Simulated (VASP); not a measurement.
A run of VASP 6.6.1:

INCAR

```
SYSTEM = WC6O6
ALGO = Fast
EDIFF = 1E-7
EDIFFG = -0.005
ENCUT = 520
GGA = PE
IBRION = 2
ISIF = 2
ISMEAR = 0
IVDW = 12
LASPH = .TRUE.
LCHARG = .FALSE.
LREAL = .FALSE.
LWAVE = .FALSE.
NELM = 60
NSW = 40
PREC = Accurate
SIGMA = 0.01
```

The input KPOINTS:

```
k-points
0
G
  1 1 1
  0 0 0
```

Contents of POSCAR:

```
WC6O6
1.0
   15.0000000000      0.0000000000      0.0000000000
    0.0000000000     15.3000000000      0.0000000000
    0.0000000000      0.0000000000     15.6000000000
W C O
1 6 6
Direct
    0.5000000000      0.5000000000      0.5000000000
    0.6373333300      0.5000000000      0.5000000000
    0.3626666700      0.5000000000      0.5000000000
    0.5000000000      0.6346405200      0.5000000000
    0.5000000000      0.3653594800      0.5000000000
    0.5000000000      0.5000000000      0.6320512800
    0.5000000000      0.5000000000      0.3679487200
    0.7140000000      0.5000000000      0.5000000000
    0.2860000000      0.5000000000      0.5000000000
    0.5000000000      0.7098039200      0.5000000000
    0.5000000000      0.2901960800      0.5000000000
    0.5000000000      0.5000000000      0.7057692300
    0.5000000000      0.5000000000      0.2942307700
```

Potentials or basis: VASP PAW PBE potentials, release 64 (W_sv, C, O).

Run with:

```sh
$ cat potpaw_PBE.64/W_sv/POTCAR potpaw_PBE.64/C/POTCAR potpaw_PBE.64/O/POTCAR > POTCAR
$ mpirun -np 4 vasp_gam > vasp.out
```

Hardware: 4 MPI ranks on Intel(R) Xeon(R) Platinum 8488C (Sapphire Rapids), on a shared host.

Question: How long does it take, and how much memory?

Answer: Run time: 16 min on 4 MPI ranks on Intel(R) Xeon(R) Platinum 8488C (Sapphire Rapids), with other jobs on the host, peak memory 1 GiB a rank. Counts: scf iterations 114, k points 1, ion steps 9.
